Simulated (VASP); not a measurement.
**A VASP 6.6.1 single-point calculation on SrO**

INCAR

```
LWAVE = .FALSE.
NBANDS = 15
GGA = PE
ISIF = 2
LREAL = .FALSE.
PREC = Accurate
SIGMA = 0.02
LASPH = .TRUE.
ENCUT = 520
ISMEAR = -1
LCHARG = .FALSE.
EDIFF = 1E-7
NSW = 0
IBRION = -1
NELM = 71
```

KPOINTS

```
KPOINTS created by Atomic Simulation Environment
0
Gamma
8 8 8
0 0 0
```

POSCAR

```
Sr O
 1.0000000000000000
     2.7922810000000000    0.0349040000000000    2.7922810000000000
     0.0349040000000000    2.7922810000000000    2.7922810000000000
     2.8271850000000001    2.8271850000000001    0.0000000000000000
 Sr  O
   1   1
Cartesian
  0.0000000000000000 -0.0000000000000000  0.0125204333421186
  1.4135925000000000  1.4135925000000000  1.3836200666578813
```

The recommended PBE PAW datasets give the neutral cell 16 valence electrons.

Command

```
mpirun -np 1 vasp_std
```

Standard output (part)

```
|     EEEEEEE  RRRRRR   RRRRRR   OOOOOOO  RRRRRR      ###     ###     ###     |
|     E        R     R  R     R  O     O  R     R     ###     ###     ###     |
|     E        R     R  R     R  O     O  R     R     ###     ###     ###     |
|     EEEEE    RRRRRR   RRRRRR   O     O  RRRRRR       #       #       #      |
|     E        R    R   R    R   O     O  R    R      ###     ###     ###     |
|     EEEEEEE  R     R  R     R  OOOOOOO  R     R     ###     ###     ###     |
|     ERROR: the triple product of the basis vectors is negative exchange     |
|     two basis vectors                                                       |
|       ---->  I REFUSE TO CONTINUE WITH THIS SICK JOB ... BYE!!! <----       |
```

VASP stopped before the first electronic step.

Why shouldn't this run be trusted?

Left-handed cell vectors. VASP stopped before the first electronic step.

Cost: the VASP run behind this (2 atoms in its input) lasted 0.4 s of wall time on one MPI rank of Intel Xeon 6975P-C. The host was shared, so the time is rough.
